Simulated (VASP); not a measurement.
Method: LDA (Ceperley-Alder, Perdew-Zunger), VASP's LDA PAW potentials (set 64) (plane waves; VASP).

VASP ran on this input.

**INCAR**
```
SYSTEM = P
PREC = Accurate
ENCUT = 500
EDIFF = 1E-6
NELM = 100
ALGO = Normal
LREAL = .FALSE.
LASPH = .TRUE.
ISMEAR = 1
SIGMA = 0.1
LWAVE = .FALSE.
LCHARG = .FALSE.
IBRION = 2
ISIF = 3
NSW = 40
EDIFFG = -0.02
```

### KPOINTS
```
Regular mesh
0
G
10 10 8
0 0 0
```

### POSCAR
```
P
1.0
  1.6533952598  -5.0595424617   0.0000000000
  1.6533952598   5.0595424617   0.0000000000
  0.0000000000   0.0000000000   4.1376383329
P
4
Direct
  0.1066655809   0.8933344191   0.9283217829
  0.3933344191   0.6066655809   0.4283217829
  0.6066655809   0.3933344191   0.5716782171
  0.8933344191   0.1066655809   0.0716782171
```

POTCAR, in this order: P (LDA.64 set). Program: vasp_std.

The resulting files:

**OSZICAR**
```
       N       E                     dE             d eps       ncg     rms          rms(c)
DAV:   1     0.589418759066E+02    0.58942E+02   -0.84580E+03  4340   0.119E+03
DAV:   2    -0.202439805123E+02   -0.79186E+02   -0.76952E+02  5644   0.176E+02
DAV:   3    -0.242954901440E+02   -0.40515E+01   -0.39816E+01  5972   0.415E+01
DAV:   4    -0.243483459146E+02   -0.52856E-01   -0.52820E-01  5336   0.561E+00
DAV:   5    -0.243493665710E+02   -0.10207E-02   -0.10203E-02  6076   0.700E-01    0.108E+01
DAV:   6    -0.241854904153E+02    0.16388E+00   -0.97238E-02  5240   0.190E+00    0.628E+00
DAV:   7    -0.241161073186E+02    0.69383E-01   -0.14826E-01  5594   0.234E+00    0.345E-01
DAV:   8    -0.241150668859E+02    0.10404E-02   -0.13571E-02  5066   0.828E-01    0.179E-01
DAV:   9    -0.241150692931E+02   -0.24071E-05   -0.65174E-04  5920   0.179E-01    0.817E-02
DAV:  10    -0.241150530614E+02    0.16232E-04   -0.10734E-04  5210   0.620E-02    0.347E-02
DAV:  11    -0.241150525996E+02    0.46181E-06   -0.91244E-06  5588   0.234E-02
   1 F= -.24115053E+02 E0= -.24115057E+02  d E =-.241151E+02
       N       E                     dE             d eps       ncg     rms          rms(c)
DAV:   1    -0.241154929096E+02   -0.43985E-03   -0.19261E-02  4910   0.852E-01    0.125E-01
DAV:   2    -0.241153385084E+02    0.15440E-03   -0.10762E-03  5666   0.235E-01    0.479E-02
DAV:   3    -0.241152277302E+02    0.11078E-03   -0.14389E-04  5528   0.799E-02    0.179E-02
DAV:   4    -0.241152171357E+02    0.10594E-04   -0.49577E-05  5600   0.449E-02    0.472E-03
DAV:   5    -0.241152172846E+02   -0.14888E-06   -0.36376E-06  4610   0.140E-02
   2 F= -.24115217E+02 E0= -.24115219E+02  d E =-.164685E-03
       N       E                     dE             d eps       ncg     rms          rms(c)
DAV:   1    -0.241152234239E+02   -0.62882E-05   -0.21987E-04  4892   0.911E-02    0.124E-02
DAV:   2    -0.241152214953E+02    0.19287E-05   -0.12324E-05  5714   0.253E-02    0.542E-03
DAV:   3    -0.241152201545E+02    0.13408E-05   -0.16020E-06  3226   0.872E-03    0.212E-03
DAV:   4    -0.241152200313E+02    0.12314E-06   -0.76543E-07  2476   0.582E-03
   3 F= -.24115220E+02 E0= -.24115222E+02  d E =-.167432E-03
       N       E                     dE             d eps       ncg     rms          rms(c)
DAV:   1    -0.241153807243E+02   -0.16057E-03   -0.63035E-03  4352   0.439E-01    0.394E-02
DAV:   2    -0.241153522975E+02    0.28427E-04   -0.32623E-04  5630   0.134E-01    0.221E-02
DAV:   3    -0.241153306877E+02    0.21610E-04   -0.46792E-05  5180   0.416E-02    0.671E-03
DAV:   4    -0.241153300068E+02    0.68092E-06   -0.55855E-06  5570   0.161E-02
   4 F= -.24115330E+02 E0= -.24115329E+02  d E =-.109975E-03
```

File OUTCAR:
```
------------------------ aborting loop because EDIFF is reached ----------------------------------------
  FORCE on cell =-STRESS in cart. coord.  units (eV):
  Direction    XX          YY          ZZ          XY          YZ          ZX
  --------------------------------------------------------------------------------------
  Total        0.0184802      0.0137911     -0.0054965      0.0000000     -0.0000000      0.0000000
  in kB        0.4274387      0.3189815     -0.1271312      0.0000000     -0.0000000      0.0000000
  external PRESSURE =       0.2064297 kB  Pullay stress =       0.0000000 kB
  volume of cell :       69.27
      direct lattice vectors                 reciprocal lattice vectors
     1.652102060 -5.071823989  0.000000000     0.302644741 -0.098583863 -0.000000000
     1.652102060  5.071823989 -0.000000000     0.302644741  0.098583863  0.000000000
     0.000000000 -0.000000000  4.133442096     0.000000000  0.000000000  0.241929118
 POSITION                                       TOTAL-FORCE (eV/Angst)
 -----------------------------------------------------------------------------------
      1.65210      3.99093      3.83713         0.000000      0.016001      0.007011
      1.65210      1.08090      1.77041         0.000000     -0.016001      0.007011
      1.65210     -1.08090      2.36304         0.000000      0.016001     -0.007011
      1.65210     -3.99093      0.29631         0.000000     -0.016001     -0.007011
 -----------------------------------------------------------------------------------
    total drift:                               -0.000000      0.000000      0.000000
  FREE ENERGIE OF THE ION-ELECTRON SYSTEM (eV)
  ---------------------------------------------------
  free  energy   TOTEN  =       -24.1153300068 eV

  energy  without entropy=      -24.1153257956  energy(sigma->0) =      -24.11532860

 reached required accuracy - stopping structural energy minimisation
```
(Selected blocks of OUTCAR.)

CONTCAR:
```
P
   1.00000000000000
     1.6521020603639358   -5.0718239890300225    0.0000000000000000
     1.6521020603639358    5.0718239890300225   -0.0000000000000000
     0.0000000000000000   -0.0000000000000000    4.1334420958578022
  P
     4
Direct
     0.1065589753837269    0.8934410246162731    0.9283129538439745
     0.3934410246162731    0.6065589753837269    0.4283129538439746
     0.6065589753837269    0.3934410246162731    0.5716870461560255
     0.8934410246162731    0.1065589753837269    0.0716870461560254
```

**OUTCAR**
```
 val. band max:        7.5066032058   @ k =   0.4000   0.4000   0.0000

 cond. band min:       7.5876809523   @ k =  -0.4000   0.3000   0.0000


 Fermi energy:         7.5396099757

 k-point     1 :       0.0000    0.0000    0.0000
  band No.  band energies     occupation
      1      -8.5704      2.00000
      2      -5.1532      2.00000
      3      -1.5466      2.00000
      4       0.1019      2.00000
      5       2.3412      2.00000
      6       3.4186      2.00000
      7       3.4279      2.00000
      8       4.6150      2.00000
      9       4.8504      2.00000
     10       6.1536      2.00000
     11       8.5173     -0.00000
     12       8.7240     -0.00000
     13       9.3864     -0.00000
     14      11.0531      0.00000

 k-point     2 :       0.1000   -0.0000    0.0000
  band No.  band energies     occupation
      1      -8.4418      2.00000
      2      -5.0540      2.00000
      3      -1.6599      2.00000
      4       0.2389      2.00000
      5       2.4631      2.00000
      6       2.7401      2.00000
      7       2.9256      2.00000
      8       4.6672      2.00000
      9       4.7367      2.00000
     10       6.3396      2.00000
     11       8.6564     -0.00000
     12       9.5521      0.00000
     13      10.3020      0.00000
     14      10.4196      0.00000

 k-point     3 :       0.2000   -0.0000    0.0000
  band No.  band energies     occupation
      1      -8.0585      2.00000
      2      -4.7543      2.00000
      3      -2.1322      2.00000
      4       0.6401      2.00000
      5       1.3724      2.00000
      6       2.1705      2.00000
      7       2.8138      2.00000
      8       4.6968      2.00000
      9       4.8090      2.00000
     10       6.4928      2.00000
     11       8.8674     -0.00000
     12       9.3823     -0.00000
     13      10.5399      0.00000
     14      11.1316      0.00000

 k-point     4 :       0.3000   -0.0000    0.0000
  band No.  band energies     occupation
...
```

The compound is P in the black structure. This run relaxes it. LDA makes it a metal here, though black phosphorus is a semiconductor: band 11 is partly filled at some k-points, so the difference between the printed "val. band max" and "cond. band min" is no band gap. Symmetry was kept, so distortions that lower it aren't found.
